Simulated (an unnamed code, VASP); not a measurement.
# WAu (Au-W stack, (100) layers) in two plane-wave programs

Wanted: the spread between two codes on one cell, functional and k mesh. The cell is taken from a series of runs on this material, whose earlier steps may have relaxed, scaled, displaced or heated it; both programs get it as it stands.

Main program and level: unnamed code; plane waves, with VASP 6.6.1 beside it; PBE.

## 1. The starting structure

The cell holds 2 atoms: 1 Au and 1 W. Its edges and angles: a = 2.666 Å, b = 2.666 Å, c = 27.781 Å, α = 90.0°, β = 90.0°, γ = 90.0°. It derives from WAu. Vacuum lies along c.

## 2. The unnamed code: zone-centre phonons, PBE

The unnamed code runs on its default PAW (the set named soft_2) files.

Second derivatives magnify differences that forces hide, and they need a tight electronic threshold.

input.yaml

```yaml
crystal:
  lattice:
    - [2.666180685, 0.0, 0.0]
    - [0.0, 2.666180685, 0.0]
    - [0.0, 0.0, 27.7813519091]
  atoms:
    - { symbol: Au, position: [0.0, 0.0, 0.1940281826] }
    - { symbol: W, position: [0.5, 0.5, 0.2735761313] }
  periodic: [true, true, false]
kpoints:
  mp_grid: { grid: [6, 6, 1] }
hamiltonian:
  xc: pbe
scf:
  occupations: { method: methfessel_paxton, width: 0.2 }
output:
  eigenvalues: true
phonons:
  method: dfpt
  qmesh: [2, 2, 1]
  temperatures: { t_max: 1000, t_step: 50 }
  qpath:
    path: [[0.0, 0.0, 0.0], [0.0, 0.5, 0.0], [0.5, 0.5, 0.0], [0.0, 0.0, 0.0]]
    npoints: 10
```

The run is started by

```console
$ dft run input.yaml --threads 4 --pin off --max-ram 16384MiB --backend cpu --events-out ev --progress --plain --runs-dir out
```

Numbers of over 12 decimals in the logs are rounded to 6 here.

The program printed:

```text
Engine: dft, aarch64-unknown-linux-gnu
Pseudopotentials: kind: paw
Pseudopotential: Au, paw, valence charge 19, recommended cutoff 420 eV (normal), Au.paw
Pseudopotential: W, paw, valence charge 14, recommended cutoff 420 eV (normal), W.paw
Functional definition: PBE
  parameter kappa = 0.804
  parameter beta = 0.066725
  exchange = pbe_x(kappa = kappa, mu = beta*pi^2/3)
  correlation = pbe_c(beta = beta)
Crystal: 2 atoms, lattice volume = 197.484 Å³
Basis set: ecut = 420 eV, 3873 PW (Γ), exchange–correlation on 36×36×384 points (8 copies of the dense FFT grid, shifted against one another)
Bands: 21, of which v1, the nominal top of the filled ones, is band 17 counted from 1 (16 counted from 0)
Symmetry: 8 space group operations
k-points: 10 of 36
Non-local potential: Au, projectors of the file, l = 0: 3, l = 1: 2, l = 2: 2, l = 3: 1
Non-local potential: W, projectors of the file, l = 0: 3, l = 1: 2, l = 2: 2, l = 3: 1
PAW form: soft (Blöchl's): semilocal exchange-correlation on the pseudo side does not see the compensation charge
PAW one-centre angular grid: Au, 590 points (default); XC on 64 Gauss nodes
PAW one-centre angular grid: W, 590 points (default); XC on 64 Gauss nodes
Initial density: superposition of atomic densities (neutral atoms: chi_scale 0, normalization atom), corrected by the library's trained network
Initial wavefunctions: pseudopotential atomic-orbital guess
Functional: x = pbe(κ = 0.804, μ = 0.219515), c = pbe(β = 0.066725)
SCF iter   1: F=—  HF=-23531.465275 eV  |F-HF|=—  |Δ(HF+E_count)|=         —  Δρ=4.34e-3  dr2=8.30e-2  ethr=1.77e-3  ⟨swp⟩=13.2  Hψ=1727  notcnv=0
preconditioner: auto → LDOS  [insulator: Δε(μ)=0.190 eV  Ē_g=6.659 eV  σ=0.200 eV  W_gap=0.66  n_scr=16 (ndim 8)  ℏωp=10.9 eV  f_vac=0.757  D(μ)=1.86/eV (n_scr^D=10)  ε∞_Penn≈3.7  β→1.0]
SCF iter   2: F=—  HF=-23531.458944 eV  |F-HF|=—  |Δ(HF+E_count)|=   6.33e-3  S|Δr|=    0.00e0  Δρ=1.98e-3  dr2=6.33e-2  ethr=2.52e-4  ⟨swp⟩=3.0  Hψ=472  notcnv=0  defer=1
SCF iter   3: F=—  HF=-23531.455969 eV  |F-HF|=—  |Δ(HF+E_count)|=   2.97e-3  S|Δr|=    0.00e0  Δρ=6.72e-4  dr2=8.76e-3  ethr=1.92e-4  ⟨swp⟩=2.4  Hψ=298  notcnv=0  defer=1
SCF iter   4: F=—  HF=-23531.455191 eV  |F-HF|=—  |Δ(HF+E_count)|=   7.78e-4  S|Δr|=    0.00e0  Δρ=2.96e-4  dr2=9.70e-4  ethr=2.65e-5  ⟨swp⟩=3.3  Hψ=357  notcnv=0  defer=1
SCF iter   5: F=—  HF=-23531.455180 eV  |F-HF|=—  |Δ(HF+E_count)|=   1.04e-5  S|Δr|=    0.00e0  Δρ=9.99e-5  dr2=7.80e-5  ethr=2.94e-6  ⟨swp⟩=3.5  Hψ=439  notcnv=0  defer=1
SCF iter   6: F=—  HF=-23531.455176 eV  |F-HF|=—  |Δ(HF+E_count)|=   3.93e-6  S|Δr|=    0.00e0  Δρ=5.46e-5  dr2=1.25e-5  ethr=2.36e-7  ⟨swp⟩=3.8  Hψ=454  notcnv=0  defer=1
SCF iter   7: F=—  HF=-23531.455179 eV  |F-HF|=—  |Δ(HF+E_count)|=   2.32e-6  S|Δr|=    0.00e0  Δρ=1.24e-5  dr2=4.51e-7  ethr=3.79e-8  ⟨swp⟩=3.2  Hψ=399  notcnv=0  defer=1
SCF iter   8: F=—  HF=-23531.455167 eV  |F-HF|=—  |Δ(HF+E_count)|=   1.21e-5  S|Δr|=    0.00e0  Δρ=2.55e-6  dr2=3.15e-8  ethr=1.37e-9  ⟨swp⟩=3.4  Hψ=474  notcnv=0  defer=1
SCF iter   9: F=—  HF=-23531.455167 eV  |F-HF|=—  |Δ(HF+E_count)|=   4.29e-8  S|Δr|=    0.00e0  Δρ=6.94e-7  dr2=5.31e-9  ethr=9.55e-11  ⟨swp⟩=3.4  Hψ=428  notcnv=0  defer=1
SCF iter  10: F=—  HF=-23531.455167 eV  |F-HF|=—  |Δ(HF+E_count)|=  4.87e-10  S|Δr|=    0.00e0  Δρ=2.89e-7  dr2=3.43e-10  ethr=1.61e-11  ⟨swp⟩=3.5  Hψ=397  notcnv=0  defer=1
SCF iter  11: F=—  HF=-23531.455167 eV  |F-HF|=—  |Δ(HF+E_count)|=   1.12e-9  S|Δr|=    0.00e0  Δρ=1.07e-7  dr2=1.28e-10  ethr=1.04e-12  ⟨swp⟩=3.6  Hψ=461  notcnv=0  defer=1
SCF iter  12: F=-23531.455167 eV  HF=-23531.455167 eV  |F-HF|=2.18e-11  |Δ(HF+E_count)|=  5.89e-10  S|Δr|=    0.00e0  Δρ=3.13e-8  dr2=1.88e-12  ethr=1.00e-12  ⟨swp⟩=15.9  Hψ=1806  notcnv=0
SCF 1 converged in 12 iterations: F = -23531.455167 eV  dr2 = 1.88e-12
  greatest PAW one-centre occupation: 1.000 electrons in one spin orbital (limit 2), on the Au atom at site 0 (counted from 0), in its partial waves of l = 0
phonons: the bands overlap, so this run is a metal and interpolates without the dipole-dipole term. If the crystal is really an insulator or semiconductor, its LO-TO splitting is missing
NSCF: frozen V_eff on 10 k-points
WARN: eigensolver did not converge (k=0): 1 band(s) unlocked after 2 eigensolves, warm-restarted (20 sweeps on the last) at ethr=1.60e-12 eV (storage-precision floor; scheduled 1.00e-12 eV) (lowest unlocked band 20, counted from 0; max residual 7.31e-4 eV among the unlocked bands, 7.31e-4 eV over every band; other slots of this pass that fall short are told together in one closing line; warning suppressed until the next SCF loop or pass starts)
WARN: eigensolver did not converge in 3 slots of this pass, the one above among them; of largest residual over every band (k=7): 1 band(s) unlocked (lowest unlocked band 20, counted from 0; max residual 8.26e-4 eV among the unlocked bands, 8.26e-4 eV over every band); of lowest unlocked band (k=0): band 20
NSCF: frozen V_eff on 16 k-points
DFPT response loops at q = (0, 0, 0) (fractional): preconditioner auto → none (partly filled bands, converged f_vac=0.762); β = 0.50; Broyden in place of MSR1
NSCF: frozen V_eff on 32 k-points
DFPT response loops at q = (0, -0.5, 0) (fractional): mixed as the last ones told, above
NSCF: frozen V_eff on 32 k-points
DFPT response loops at q = (-0.5, -0.5, 0) (fractional): mixed as the last ones told, above
SCF converged after 12 iterations
Stability not checked: this state was not tested for a lower state beside it, because cold or Methfessel-Paxton smearing, or corrected tetrahedra, fill the levels in a way that the test cannot read (fill_not_monotonic; see scf.lower_state_search)
Free energy (F): -23531.455167 eV
Harris-Foulkes:  -23531.455167 eV  (|F-HF|=2.18e-11)
Internal energy: -23531.455478 eV  (E = F + TS)
E sigma→0 (E₀):  -23531.455245 eV
Entropy (-TS):   0.000312 eV (0.156 meV/atom)
Fermi energy:    -5.016884 eV
--- Per-component energies (eV) ---
  E_band       = -1159.002967
  E_kinetic    = 1051.675849
  E_local      = -80017.103934  (includes V_loc(G=0)·N_el)
  E_nonlocal   = 75.982948
  E_hartree    = 39363.651000
  E_xc         = -492.393371
  E_vxc        = -510.651972  (∫ρ·V_xc dr)
  E_paw        = -18269.016574  (= ΣΔE_a)
  E_vpaw       = -486.209124  (= ΣTr[D̂ρ^β])
  E_aug_tail   = 0.001357  (compensation charges beyond the density's cutoff)
  E_ewald      = 34755.747246
  E_smearing   = 0.000312  (= −TS)
  E_closure    = 0.000000  (closes the sum)
  Σ components = -23531.455167   (vs F -23531.455167, Δ=0.00e0)
--- Band table (eV; the first three rows and the last of 10) ---
  k-point 0: bands = [... 13 lower, -8.1667, -8.1667, -7.0530, -6.0787, -4.5471, -2.2767, -2.2767, -0.4982]
  k-point 1: bands = [... 13 lower, -8.0987, -7.5414, -7.5300, -5.6175, -4.9207, -2.1357, -1.6840, -1.2991]
  k-point 2: bands = [... 13 lower, -8.0766, -7.9440, -6.3721, -4.7945, -3.8738, -2.9070, -1.8825, -0.1721]
  k-point 9: bands = [... 13 lower, -5.8903, -5.8903, -5.7015, -3.2520, -0.0861, -0.0861, 2.2500, 2.6228]
--- Phonons (Γ-DFPT): 4 representative perturbations + reference (Σ response iterations 18) ---
  ASR residual: 4.392e-5 → 0.000e0 eV/Å²; symmetrization residual: 1.433e-4 eV/Å²
  ASR residual per site (eV/Å²): 3.63e-5 4.39e-5
  Γ frequencies (cm⁻¹): 0.00 0.00 0.00 72.47 72.47 107.71
--- Phonons (arbitrary-q DFPT): 3 irreducible q on the 2×2×1 mesh ---
  q = [0.0000, 0.0000, 0.0000] (star 1, of the zone-centre solve; hermiticity 7.07e-5, symmetrization 7.29e-12): -0.00 0.00 0.00 72.47 72.47 107.71
  q = [0.0000, -0.5000, 0.0000] (star 2, 6 solved perturbations on 16 of 36 k-point pairs; hermiticity 5.11e-6, symmetrization 1.11e-9): -47.04 34.20 50.77 91.87 125.62 193.25
  q = [-0.5000, -0.5000, 0.0000] (star 1, 4 solved perturbations in 52 linear systems a pass and spin channel, the states on 16 of 36 k-point pairs; hermiticity 4.79e-6, symmetrization 1.62e-9): 57.94 72.05 72.05 134.42 187.17 187.17
  sum rule: each row above includes the acoustic sum rule's correction from the zone centre's row sums; it moved no ω² by more than (0.25 cm⁻¹)²
  mesh force constants: q→R imaginary residual 7.95e-18; ASR residual 4.392e-5 → 0.000e0 eV/Å²; symmetrization residual 1.066e-14 eV/Å²
  interpolated dispersion: 31 rows × 6 modes
  density of states and harmonic sums: on the 24×24×1 q-mesh, interpolated from the force constants of a 2×2×1 supercell (no non-analytic term)
  largest difference from the sums on the solved wave vectors: F 1.90e-1 eV, S 2.58e-4 and C_V 6.81e-5 eV/K
  zero-point energy: 0.032673 eV/cell   skipped modes (ω ≤ 0): 46, of them read as no rigid motion or as one in doubt: 43 (4.549e-1 modes/cell left out, lowest -47.04 cm⁻¹)   left out of the sums: 7.67e-2 of the cell's modes: C_V's classical limit lies that fraction below 3 k_B per atom; for a crystal, a wire or a layer, F and S can be off by more, and a phonons.interpolated_qmesh denser along its periods is the remedy for the sampling
```

It took 31 s on 4 threads of Arm Neoverse V1, shared host; peak memory 0.66 GiB.

[end of part 1 of 2]

[Lines on the potential files, build, host, timing and source positions are cut from VASP's logs without a mark.]

[Logs are printed without paths, hosts, clocks, repeated set-up lines and the standing remarks that a program may print on its own settings, such as how far it seeks lower states.]

[Hosts, paths, dates, database ids (printed as entryN), source tags and the programs' standing remarks are cut or masked in the printed files.]

[VASP runs that did not converge can be left out without a line of their own.]
